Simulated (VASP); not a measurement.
# BiPt (Fm-3m) in VASP: settings compared, part 2 of 2

VASP 6.6.1. Earlier steps stand in the parts before.

### Step 3. Single point, revPBE

This run uses another cell than the first one, of 22.99 Å³/atom.

Input file INCAR:

```
  ALGO = Normal
  EDIFF = 1E-6
  ENCUT = 500
  GGA = RE
  GGA_COMPAT = False
  ISIF = 2
  ISMEAR = 0
  LASPH = True
  LCHARG = False
  LREAL = False
  LWAVE = False
  NBANDS = 20
  NELM = 120
  PREC = Accurate
  SIGMA = 0.05
```

Input file KPOINTS:

```
k-points
0
Gamma
  10 10 10
```

Input file POSCAR:

```
BiPt
1.0
    0.0000000000      2.8436335378      2.8436335378
    2.8436335378      0.0000000000      2.8436335378
    2.8436335378      2.8436335378      0.0000000000
Pt Bi
1 1
Direct
    0.5000000000      0.5000000000      0.5000000000
    0.0000000000      0.0000000000      0.0000000000
```

Potentials or basis: VASP PAW PBE potentials, release 64 (Pt, Bi_d).

Launch:

```
$ cat potpaw_PBE.64/Pt/POTCAR potpaw_PBE.64/Bi_d/POTCAR > POTCAR
$ mpirun -np 1 vasp_std > vasp.out
```

Run time: 31 s. Hardware: 1 thread of Intel Xeon 8481C, shared host; peak memory 0.2 GiB.

Results (log left out):

| Item | Value |
| --- | --- |
| Free energy | -9.3325 eV |
| Pressure | 4.9 GPa |
| Band gap on the k mesh | zero (an odd number of electrons rules out a gap without spin polarisation) |

Levels at points of the mesh, in eV from the Fermi level:
| k point | band 9 | band 10 | band 11 | band 12 | band 13 | band 14 | band 15 | band 16 |
| --- | --- | --- | --- | --- | --- | --- | --- | --- |
| (0.00, 0.00, 0.00) | -2.97 | -2.81 | -2.81 | 1.48 | 1.48 | 1.48 | 2.61 | 7.48 |
| (0.50, 0.00, 0.00) | -4.33 | -2.44 | -2.44 | -2.08 | 3.82 | 4.53 | 4.53 | 5.92 |
| (0.50, 0.50, 0.00) | -2.52 | -2.15 | -2.15 | -1.48 | -1.25 | -1.25 | 0.17 | 7.29 |

Caveat: the cell stands under pressure; the PAW data sets were made with another functional, which shifts forces and pressure a little; spin-orbit coupling is left out, which moves the levels of the heavy elements.

### Step 4. Single point, r2SCAN (23.91 Å³/atom)

This run uses another cell than the first one, of 23.91 Å³/atom.

Input file POSCAR:

```
BiPt
1.0
    0.0000000000      2.8810540598      2.8810540598
    2.8810540598      0.0000000000      2.8810540598
    2.8810540598      2.8810540598      0.0000000000
Pt Bi
1 1
Direct
    0.5000000000      0.5000000000      0.5000000000
    0.0000000000      0.0000000000      0.0000000000
```

Input file INCAR.step1:

```
PREC = Accurate ; ENCUT = 550
ISMEAR = 0 ; SIGMA = 0.05
LREAL = False ; LASPH = True
NELM = 120 ; NBANDS = 20
GGA = PE ; ALGO = Normal
EDIFF = 1E-5 ; LWAVE = True
LCHARG = False ; GGA_COMPAT = False
```

Input file INCAR.step2:

```
PREC = Accurate ; ENCUT = 550
EDIFF = 1E-6 ; ISMEAR = 0
SIGMA = 0.05 ; LREAL = False
LASPH = True ; NELM = 120
ALGO = Normal ; ISIF = 2
LWAVE = False ; LCHARG = False
METAGGA = R2SCAN ; LMIXTAU = True
NBANDS = 20 ; ISTART = 1
GGA_COMPAT = False
```

Input file KPOINTS:

```
regular mesh
0
Gamma
  10 10 10
```

Launch:

```
$ cat potpaw_PBE.64/Pt/POTCAR potpaw_PBE.64/Bi_d/POTCAR > POTCAR
$ cp INCAR.step1 INCAR
$ mpirun -np 1 vasp_std > vasp.out
$ cp INCAR.step2 INCAR
$ mpirun -np 1 vasp_std > vasp.out
```

Wall time 2.5 min (1 thread of Intel Xeon 8481C, shared host); peak memory 0.22 GiB.

The run converged. Its results:

* Free energy: -110.2175 eV
* Pressure: -3.6 GPa
* Band gap on the k mesh: zero (an odd number of electrons rules out a gap without spin polarisation)

Levels at points of the mesh, in eV from the Fermi level:
```
           k point  band 10  band 11  band 12  band 13  band 14  band 15
(0.00, 0.00, 0.00)    -2.78    -2.78     1.44     1.44     1.44     2.58
(0.50, 0.00, 0.00)    -2.44    -2.44    -2.10     4.19     4.52     4.52
(0.50, 0.50, 0.00)    -2.17    -2.17    -1.50    -1.20    -1.20     0.11
```

Caveat: the cell stands under tension; the PAW data sets were made with another functional, which shifts forces and pressure a little; spin-orbit coupling is left out, which moves the levels of the heavy elements.

### Step 5. Single point, PBE (23.28 Å³/atom)

This run uses another cell than the first one, of 23.28 Å³/atom.

Input file INCAR:

```
PREC = Accurate
ENCUT = 500
EDIFF = 1E-6
ISMEAR = 0
SIGMA = 0.05
LREAL = False
LASPH = True
NELM = 120
ALGO = Normal
ISIF = 2
LWAVE = False
LCHARG = True
GGA = PE
LELF = True
LVHAR = True
NBANDS = 20
GGA_COMPAT = False
```

Input file KPOINTS:

```
Automatic mesh
0
Gamma
  6 6 6
```

Input file POSCAR:

```
BiPt
1.0
    0.0000000000      2.8555571094      2.8555571094
    2.8555571094      0.0000000000      2.8555571094
    2.8555571094      2.8555571094      0.0000000000
Pt Bi
1 1
Direct
    0.5000000000      0.5000000000      0.5000000000
    0.0000000000      0.0000000000      0.0000000000
```

Potentials or basis: VASP PAW PBE potentials, release 64 (Pt, Bi_d).

Launch:

```
$ cat potpaw_PBE.64/Pt/POTCAR potpaw_PBE.64/Bi_d/POTCAR > POTCAR
$ mpirun -np 1 vasp_std > vasp.out
```

OUTCAR:

```text
PREC = Accurate
   ENCUT = 500
   EDIFF = 1E-6
   ISMEAR = 0
   LREAL = False
   LASPH = True
   NELM = 120
   ISIF = 2
   GGA = PE

 ion  position               nearest neighbor table
   1  0.500  0.500  0.500-   2 2.86   2 2.86   2 2.86   2 2.86   2 2.86   2 2.86
   2  0.000  0.000  0.000-   1 2.86   1 2.86   1 2.86   1 2.86   1 2.86   1 2.86

  LATTYP: Found a face centered cubic cell.
 ALAT       =     5.7111142188

  Lattice vectors:

 A1 = (   0.0000000000,   2.8555571094,   2.8555571094)
 A2 = (   2.8555571094,   0.0000000000,   2.8555571094)
 A3 = (   2.8555571094,   2.8555571094,   0.0000000000)

Analysis of symmetry for initial positions (statically):
=====================================================================
 Subroutine PRICEL returns:
 Original cell was already a primitive cell.

 Routine SETGRP: Setting up the symmetry group for a
 face centered cubic supercell.

 Subroutine GETGRP returns: Found 48 space group operations
 (whereof 48 operations were pure point group operations)
 out of a pool of 48 trial point group operations.

The static configuration has the point symmetry O_h .
[... 148 lines left out ...]
  ---------------------------------------------------
  free energy    TOTEN  =       -10.13787427 eV

  energy without entropy =      -10.13397428  energy(sigma->0) =      -10.13592427

 E-fermi :   8.5873     XC(G=0): -11.2388

 val. band max:        8.5053464797   @ k =   0.3333   0.3333   0.0000
 cond. band min:       8.5882366664   @ k =  -0.3333   0.3333   0.1667
 fundamental gap:      0.0828901867
 Fermi energy:         8.5873094323

 k-point     1 :       0.0000    0.0000    0.0000
  band No.  band energies     occupation
      1     -14.2910      2.00000
      2     -14.2910      2.00000
      3     -14.2544      2.00000
      4     -14.2544      2.00000
      5     -14.2544      2.00000
      6      -4.2535      2.00000
[... 357 lines left out ...]
     19      21.8419      0.00000
     20      22.0311      0.00000

------------------------ aborting loop because EDIFF is reached ----------------------------------------

  FORCE on cell =-STRESS in cart. coord.  units (eV):
  Direction    XX          YY          ZZ          XY          YZ          ZX
  --------------------------------------------------------------------------------------
  -------------------------------------------------------------------------------------
  Total        0.5987646      0.5987646      0.5987646     -0.0000000      0.0000000     -0.0000000
  in kB       20.5998542     20.5998542     20.5998542     -0.0000000      0.0000000     -0.0000000
  external PRESSURE =      20.5998542 kB  Pullay stress =       0.0000000 kB

 VOLUME and BASIS-vectors are now :
 -----------------------------------------------------------------------------
  energy-cutoff  :      500.00
  volume of cell :       46.57
      direct lattice vectors                 reciprocal lattice vectors
     0.000000000  2.855557109  2.855557109    -0.175097181  0.175097181  0.175097181
     2.855557109  0.000000000  2.855557109     0.175097181 -0.175097181  0.175097181
     2.855557109  2.855557109  0.000000000     0.175097181  0.175097181 -0.175097181

 POSITION                                       TOTAL-FORCE (eV/Angst)
 -----------------------------------------------------------------------------------
      2.85556      2.85556      2.85556         0.000000     -0.000000      0.000000
      0.00000      0.00000      0.00000        -0.000000      0.000000     -0.000000
 -----------------------------------------------------------------------------------
    total drift:                               -0.000000      0.000000      0.000000

  FREE ENERGIE OF THE ION-ELECTRON SYSTEM (eV)
  ---------------------------------------------------
  free  energy   TOTEN  =       -10.1378742679 eV

  energy  without entropy=      -10.1339742777  energy(sigma->0) =      -10.13592427
```

Wall time 21 s (1 thread of Intel Xeon 8481C, shared host); peak memory 0.17 GiB.

Results:

```yaml
Free_energy: -10.1379 eV
Pressure: 2.1 GPa
Band_gap_on_the_k_mesh: zero (an odd number of electrons rules out a gap without spin polarisation)
```

Caveat: spin-orbit coupling is left out, which moves the levels of the heavy elements.

### Step 6. The runs side by side

| level | cell | k mesh | cutoff (eV) | gap on the mesh (eV) | pressure (GPa) |
| --- | --- | --- | --- | --- | --- |
| PBE | a = 4.067 Å, angles 60.0°, 2 atoms | 6 × 6 × 6 | 500 | none | 0.1 |
| revPBE | a = 4.022 Å, angles 60.0°, 2 atoms | 10 × 10 × 10 | 500 | none | 4.9 |
| r2SCAN | a = 4.074 Å, angles 60.0°, 2 atoms | 10 × 10 × 10 | 550 | none | -3.6 |
| PBE | a = 4.038 Å, angles 60.0°, 2 atoms | 6 × 6 × 6 | 500 | none | 2.1 |

Alike in all rows: task single point; potentials or basis VASP PAW PBE potentials, release 64 (Pt, Bi_d); no spin polarisation; smearing gaussian 0.05 eV.

Caveats: spin-orbit coupling is left out, which moves the levels of the heavy elements; the PAW data sets were made with another functional, which shifts forces and pressure a little (at least some runs); the cell stands under pressure (at least some runs); the cell stands under tension (at least some runs).

Total energies depend on the potentials used, so only differences within one code and one set of settings carry meaning.

The gap in the log of VASP goes by the Fermi energy; the results here count the filled bands.